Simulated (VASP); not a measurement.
# Ga2PN (P-4m2) in VASP: a series of runs

Runs on Ga2PN. Level: PBE. Tasks: density of states.

All numbers are computed with VASP 6.6.1; they aren't measurements. Logs are shortened: lines on timing, memory, paths and dates and some standing lists are left out, and cuts for length are marked.

## Step 1: Starting point

Symmetry: P-4m2, No. 115, tetragonal system. The conventional cell has a = 3.566 Å, b = 3.566 Å, c = 5.022 Å, α = 90.00°, β = 90.00°, γ = 90.00°. Around Ga (site symmetry 2mm) lie 2 N at 2.07 Å and 2 P at 2.31 Å. P (site symmetry -4m2) has 4 Ga at 2.31 Å as nearest neighbours. N (site symmetry -4m2) is surrounded by 4 Ga at 2.07 Å.

The cell was built by a generator and needn't be a form met in nature.

## Step 2: Density of states, PBE

Input file POSCAR:

```
Ga2PN                                   
1.0
    3.5663739015      0.0000000000      0.0000000000
    0.0000000000      3.5663739015      0.0000000000
    0.0000000000      0.0000000000      5.0224775384
  Ga              P               N             
     2     1     1
Direct
     1.0000000000000000    0.5000000000000000    0.7085332912341619
     0.5000000000000000    0.0000000000000000    0.2914667087658382
     0.0000000000000000    0.0000000000000000    0.0000000000000000
     0.5000000000000000    0.5000000000000000    0.5000000000000000
```

Input file INCAR.step1:

```
SYSTEM = Ga2PN
PREC = Accurate ; ENCUT = 520
EDIFF = 1E-7 ; ISMEAR = 0
SIGMA = 0.1 ; LREAL = .FALSE.
LASPH = .TRUE. ; NELM = 100
ALGO = Fast ; ISIF = 2
LWAVE = .FALSE. ; LCHARG = .TRUE.
GGA = PE ; KPAR = 4
```

Input file KPOINTS.step1:

```
regular mesh
0
G
  10 10 8
  0 0 0
```

Input file INCAR.step2:

```
SYSTEM = Ga2PN
PREC = Accurate ; ENCUT = 520
EDIFF = 1E-7 ; ISMEAR = -5
SIGMA = 0.1 ; LREAL = .FALSE.
LASPH = .TRUE. ; NELM = 100
ALGO = Fast ; ISIF = 2
LWAVE = .FALSE. ; LCHARG = .FALSE.
GGA = PE ; LORBIT = 11
KPAR = 4 ; NEDOS = 2001
ICHARG = 11
```

Input file KPOINTS.step2:

```
regular mesh
0
G
  15 15 12
  0 0 0
```

Potentials or basis: VASP PAW PBE potentials, release 64 (Ga_d, P, N).

Command:

```bash
$ cat potpaw_PBE.64/Ga_d/POTCAR potpaw_PBE.64/P/POTCAR potpaw_PBE.64/N/POTCAR > POTCAR
$ cp INCAR.step1 INCAR
$ cp KPOINTS.step1 KPOINTS
$ mpirun -np 4 vasp_std > vasp.out
$ cp INCAR.step2 INCAR
$ cp KPOINTS.step2 KPOINTS
$ mpirun -np 4 vasp_std > vasp.out
```

OUTCAR:

```text
SYSTEM = Ga2PN
   PREC = Accurate
   ENCUT = 520
   EDIFF = 1E-7
   ISMEAR = -5
   LREAL = .FALSE.
   LASPH = .TRUE.
   NELM = 100
   ISIF = 2
   GGA = PE
   LORBIT = 11
   ICHARG = 11

 ion  position               nearest neighbor table
   1  0.000  0.500  0.709-   4 2.07   4 2.07   3 2.31   3 2.31
   2  0.500  0.000  0.291-   4 2.07   4 2.07   3 2.31   3 2.31
   3  0.000  0.000  0.000-   1 2.31   2 2.31   1 2.31   2 2.31
   4  0.500  0.500  0.500-   1 2.07   2 2.07   2 2.07   1 2.07

  LATTYP: Found a simple tetragonal cell.
 ALAT       =     3.5663739015
 C/A-ratio  =     1.4082868698

  Lattice vectors:

 A1 = (   3.5663739015,   0.0000000000,   0.0000000000)
 A2 = (   0.0000000000,   3.5663739015,   0.0000000000)
 A3 = (   0.0000000000,   0.0000000000,   5.0224775384)

Analysis of symmetry for initial positions (statically):
=====================================================================
 Subroutine PRICEL returns:
 Original cell was already a primitive cell.

 Routine SETGRP: Setting up the symmetry group for a
 simple tetragonal supercell.

 Subroutine GETGRP returns: Found  8 space group operations
 (whereof  8 operations were pure point group operations)
 out of a pool of 16 trial point group operations.

The static configuration has the point symmetry D_2d.

Analysis of symmetry for dynamics (positions and initial velocities):
=====================================================================
 Subroutine PRICEL returns:
 Original cell was already a primitive cell.

 Routine SETGRP: Setting up the symmetry group for a
 simple tetragonal supercell.

 Subroutine GETGRP returns: Found  8 space group operations
 (whereof  8 operations were pure point group operations)
 out of a pool of 16 trial point group operations.

The dynamic configuration has the point symmetry D_2d.

 Subroutine INISYM returns: Found  8 space group operations
 (whereof  8 operations are pure point group operations),
 and found     1 'primitive' translations

----------------------------------------------------------------------------------------

                                     Primitive cell

  volume of cell :      63.8810

  direct lattice vectors                    reciprocal lattice vectors
     3.566373901  0.000000000  0.000000000     0.280396848  0.000000000  0.000000000
     0.000000000  3.566373901  0.000000000     0.000000000  0.280396848  0.000000000
     0.000000000  0.000000000  5.022477538     0.000000000  0.000000000  0.199104922

  length of vectors
     3.566373901  3.566373901  5.022477538     0.280396848  0.280396848  0.199104922

  position of ions in fractional coordinates (direct lattice)
     0.000000000  0.500000000  0.708533291
     0.500000000  0.000000000  0.291466709
     0.000000000  0.000000000  0.000000000
     0.500000000  0.500000000  0.500000000

  ion indices of the primitive-cell ions
   primitive index   ion index
                 1           1
                 2           2
                 3           3
                 4           4

----------------------------------------------------------------------------------------

 KPOINTS: regular mesh

Automatic generation of k-mesh.
 Grid dimensions read from file:
 generate k-points for:   15   15   12

 Generating k-lattice:

  Cartesian coordinates                     Fractional coordinates (reciprocal lattice)
     0.018693123  0.000000000  0.000000000     0.066666667  0.000000000  0.000000000
     0.000000000  0.018693123  0.000000000     0.000000000  0.066666667  0.000000000
     0.000000000  0.000000000  0.016592077     0.000000000  0.000000000  0.083333333

  Length of vectors
     0.018693123  0.018693123  0.016592077

  Shift w.r.t. Gamma in fractional coordinates (k-lattice)
     0.000000000  0.000000000  0.000000000

 TETIRR: Found   4038 inequivalent tetrahedra from    16200

 Subroutine IBZKPT returns following result:
 ===========================================

 Found    252 irreducible k-points:

 Following reciprocal coordinates:
            Coordinates               Weight
  0.000000  0.000000  0.000000      1.000000
  0.066667  0.000000  0.000000      4.000000
  0.133333  0.000000  0.000000      4.000000
  0.200000  0.000000  0.000000      4.000000
  0.266667  0.000000  0.000000      4.000000
  0.333333  0.000000  0.000000      4.000000
[... 16 lines left out ...]
  0.266667  0.200000  0.000000      8.000000
  0.333333  0.200000  0.000000      8.000000
 [... further k-points ...]
   k-points           NKPTS =    252   k-points in BZ     NKDIM =    252   number of bands    NBANDS=     22
   number of dos      NEDOS =   2001   number of ions     NIONS =      4
   total plane-waves  NPLWV =  31360
   dimension x,y,z NGX =    28 NGY =   28 NGZ =   40
   dimension x,y,z NGXF=    56 NGYF=   56 NGZF=   80
   ions per type =               2   1   1
   NGX,Y,Z   is equivalent  to a cutoff of  13.05, 13.05, 13.24 a.u.
   NGXF,Y,Z  is equivalent  to a cutoff of  26.10, 26.10, 26.48 a.u.
 SYSTEM =  Ga2PN
   PREC   = accura    normal or accurate (medium, high low for compatibility)
   ISTART =      0    job   : 0-new  1-cont  2-samecut
   ICHARG =     11    charge: 1-file 2-atom 10-const
   ISPIN  =      1    spin polarized calculation?
   LNONCOLLINEAR =      F non collinear calculations
   LSORBIT =      F    spin-orbit coupling
   LASPH  =      T    aspherical Exc in radial PAW
   ENCUT  =  520.0 eV  38.22 Ry    6.18 a.u.   6.63  6.63  9.34*2*pi/ulx,y,z
   NELM   =    100;   NELMIN=  2; NELMDL=  0     # of ELM steps
   EDIFF  = 0.1E-06   stopping-criterion for ELM
   LREAL  =      F    real-space projection
   EDIFFG = 0.1E-05   stopping-criterion for IOM
   NSW    =      0    number of steps for IOM
   IBRION =     -1    ionic relax: 0-MD 1-quasi-New 2-CG
   NFREE  =      0    steps in history (QN), initial steepest desc. (CG)
   ISIF   =      2    stress and relaxation
   ISYM   =      2    0-nonsym 1-usesym 2-fastsym
   POTIM  = 0.5000    time-step for ionic-motion
   TEBEG  =    0.0;   TEEND  =   0.0 temperature during run
   PSTRESS=    0.0 pullay stress
   NELECT =      36.0000    total number of electrons
   NUPDOWN=      -1.0000    fix difference up-down
   EMIN   =  10.00;   EMAX   =-10.00  energy-range for DOS
   EFERMI =   0.00;   METHOD = LEGACY
   ISMEAR =    -5;   SIGMA  =   0.10  broadening in eV -4-tet -1-fermi 0-gaus
   EFERMI_NEDOS =   21; number of points for ismear=-14 and -15
   IALGO  =     68    algorithm
   IMIX   =      4    mixing-type and parameters
     AMIX     =   0.40;   BMIX     =  1.00
     AMIX_MAG =   1.60;   BMIX_MAG =  1.00
  volume/ion in A,a.u.               =      15.97       107.77
  Fermi-wavevector in a.u.,A,eV,Ry     =   1.352234  2.555351 24.878742  1.828536
  Thomas-Fermi vector in A             =   2.479589
   LORBIT       =     11    0 simple, 1 ext, 2 COOP (PROOUT), +10 PAW based schemes
   GGA     = PE    functional components
   LHFCALC =     F    Hartree Fock is set to
   AEXX    =    0.0000 exact exchange contribution
   IVDW    =     0    specifies the selected vdW correction
   LEPSILON=     F    determine dielectric tensor
   LRPA    =     F    only Hartree local field effects (RPA)
 non-spin polarized calculation
 RMM-DIIS sequential band-by-band and
 Fermi weights with tetrahedron method with Bloechl corrections
  energy-cutoff  :      520.00
  volume of cell :       63.88
 maximum number of plane-waves:      1746
 NGX is ok and might be reduce to    28

 number of electron      36.0000019 magnetization

 Free energy of the ion-electron system (eV)
  ---------------------------------------------------
  ext. energy  EPLUGINS =         0.00000000
  ---------------------------------------------------
  free energy    TOTEN  =       -20.36072276 eV

  energy without entropy =      -20.36072276  energy(sigma->0) =      -20.36072276

 E-fermi :   5.1591     XC(G=0): -10.5216

 val. band max:        5.1589114204   @ k =   0.0000   0.0000   0.0000
 cond. band min:       5.1589115043   @ k =   0.0000   0.0000   0.0000
 fundamental gap:      0.0000000839
 Fermi energy:         5.1590545114

 k-point     1 :       0.0000    0.0000    0.0000
  band No.  band energies     occupation
      1     -10.4064      2.00000
      2      -9.4484      2.00000
      3      -9.4484      2.00000
      4      -9.4177      2.00000
      5      -9.3572      2.00000
      6      -9.3103      2.00000
[... 14 lines left out ...]
     21       8.6466      0.00000
     22      10.8665      0.00000

 k-point     2 :       0.0667    0.0000    0.0000
  band No.  band energies     occupation
      1     -10.3996      2.00000
      2      -9.4568      2.00000
      3      -9.4472      2.00000
      4      -9.4163      2.00000
      5      -9.3548      2.00000
      6      -9.3175      2.00000
[... 14 lines left out ...]
     21       8.9269      0.00000
     22      10.7590      0.00000

 k-point     3 :       0.1333    0.0000    0.0000
  band No.  band energies     occupation
      1     -10.3812      2.00000
      2      -9.4748      2.00000
      3      -9.4438      2.00000
      4      -9.4145      2.00000
      5      -9.3481      2.00000
      6      -9.3254      2.00000
[... 14 lines left out ...]
     21       9.5613      0.00000
     22      10.5765      0.00000
[... 476 lines left out ...]
 k-point    23 :       0.2667    0.2000    0.0000
  band No.  band energies     occupation
      1     -10.2969      2.00000
      2      -9.5431      2.00000
      3      -9.4124      2.00000
      4      -9.3878      2.00000
      5      -9.3711      2.00000
      6      -9.3133      2.00000
[... 14 lines left out ...]
     21      10.3338      0.00000
     22      11.0938      0.00000

 k-point    24 :       0.3333    0.2000    0.0000
  band No.  band energies     occupation
      1     -10.2811      2.00000
      2      -9.5555      2.00000
      3      -9.4067      2.00000
      4      -9.3881      2.00000
      5      -9.3682      2.00000
      6      -9.3068      2.00000
[... 14 lines left out ...]
     21      10.2481      0.00000
     22      10.6605      0.00000

 [... further k-points ...]
[... 5 lines left out ...]
  --------------------------------------------------------------------------------------
  -------------------------------------------------------------------------------------
  Total       -0.1629257     -0.1629257     -0.1979901      0.0000000      0.0000000     -0.0000000
  in kB       -4.0862827     -4.0862827     -4.9657219      0.0000000      0.0000000     -0.0000000
  external PRESSURE =      -4.3794291 kB  Pullay stress =       0.0000000 kB

 VOLUME and BASIS-vectors are now :
 -----------------------------------------------------------------------------
  energy-cutoff  :      520.00
  volume of cell :       63.88
      direct lattice vectors                 reciprocal lattice vectors
     3.566373901  0.000000000  0.000000000     0.280396848  0.000000000  0.000000000
     0.000000000  3.566373901  0.000000000     0.000000000  0.280396848  0.000000000
     0.000000000  0.000000000  5.022477538     0.000000000  0.000000000  0.199104922

 POSITION                                       TOTAL-FORCE (eV/Angst)
 -----------------------------------------------------------------------------------
      0.00000      1.78319      3.55859        -0.000000      0.000000      0.002419
      1.78319      0.00000      1.46388         0.000000      0.000000     -0.002419
      0.00000      0.00000      0.00000        -0.000000      0.000000      0.000000
      1.78319      1.78319      2.51124         0.000000     -0.000000      0.000000
 -----------------------------------------------------------------------------------
    total drift:                                0.000000     -0.000000     -0.000000

  FREE ENERGIE OF THE ION-ELECTRON SYSTEM (eV)
  ---------------------------------------------------
  free  energy   TOTEN  =       -20.3607227626 eV

  energy  without entropy=      -20.3607227626  energy(sigma->0) =      -20.36072276

 total charge

# of ion       s       p       d       tot
------------------------------------------
    1        0.824   0.810  10.063  11.696
    2        0.824   0.810  10.063  11.696
    3        1.019   1.590   0.000   2.609
    4        1.239   2.371   0.000   3.610
--------------------------------------------------
tot          3.906   5.580  20.126  29.612
```

It took 86 s on 4 MPI ranks of AMD EPYC 9R14 (Zen 4), shared host; peak memory 0.4 GiB.

What came out:

```
Valence electrons inside the program's atomic spheres : Ga 11.70; P 2.61; N 3.61
```

Levels at points of the mesh, in eV from the Fermi level:
| k point | band 16 | band 17 | band 18 | band 19 | band 20 | band 21 |
| --- | --- | --- | --- | --- | --- | --- |
| (0.00, 0.00, 0.00) | -0.53 | -0.44 | 0.00 | 0.00 | 2.98 | 3.49 |
| (0.00, 0.00, 0.50) | -2.99 | -0.78 | -0.78 | 2.28 | 3.40 | 3.97 |

States per cell in windows of 0.5 eV (zero at the Fermi level; states under -8 eV left out):
```tsv
from (eV)	total	N4_p	P3_p	Ga1_p	Ga2_p	Ga1_s	Ga2_s
-8.0	0.00	0.00	0.00	0.00	0.00	0.00	0.00
-7.5	0.13	0.02	0.01	0.01	0.01	0.02	0.02
-7.0	1.15	0.15	0.08	0.02	0.02	0.20	0.20
-6.5	1.09	0.12	0.09	0.02	0.02	0.18	0.18
-6.0	0.47	0.06	0.04	0.01	0.01	0.06	0.06
-5.5	0.36	0.06	0.02	0.01	0.01	0.04	0.04
-5.0	0.32	0.07	0.02	0.02	0.02	0.03	0.03
-4.5	0.62	0.15	0.04	0.05	0.05	0.02	0.02
-4.0	1.18	0.27	0.11	0.09	0.09	0.03	0.03
-3.5	1.34	0.35	0.13	0.11	0.11	0.02	0.02
-3.0	1.60	0.44	0.18	0.13	0.13	0.02	0.02
-2.5	0.94	0.21	0.16	0.07	0.07	0.01	0.01
-2.0	0.90	0.19	0.17	0.06	0.06	0.01	0.01
-1.5	0.77	0.15	0.17	0.05	0.05	0.01	0.01
-1.0	0.66	0.08	0.19	0.04	0.04	0.00	0.00
-0.5	0.43	0.03	0.15	0.03	0.03	0.00	0.00
0.0	0.02	0.00	0.00	0.00	0.00	0.00	0.00
0.5	0.07	0.01	0.00	0.00	0.00	0.00	0.00
1.0	0.17	0.02	0.01	0.01	0.01	0.02	0.02
1.5	0.42	0.04	0.02	0.03	0.03	0.04	0.04
2.0	0.57	0.06	0.02	0.04	0.04	0.04	0.04
2.5	0.73	0.07	0.03	0.05	0.05	0.05	0.05
3.0	0.52	0.05	0.02	0.02	0.02	0.04	0.04
3.5	1.01	0.13	0.05	0.04	0.04	0.09	0.09
4.0	1.35	0.16	0.08	0.06	0.06	0.13	0.13
4.5	1.14	0.13	0.08	0.07	0.07	0.08	0.08
5.0	0.78	0.08	0.05	0.06	0.06	0.03	0.03
5.5	1.15	0.08	0.07	0.13	0.13	0.03	0.03
6.0	0.06	0.00	0.00	0.01	0.01	0.00	0.00
6.5	0.00	0.00	0.00	0.00	0.00	0.00	0.00
```

Caveat: tetrahedron occupations give inexact forces and stress in metals.

[end of part 1 of 3]
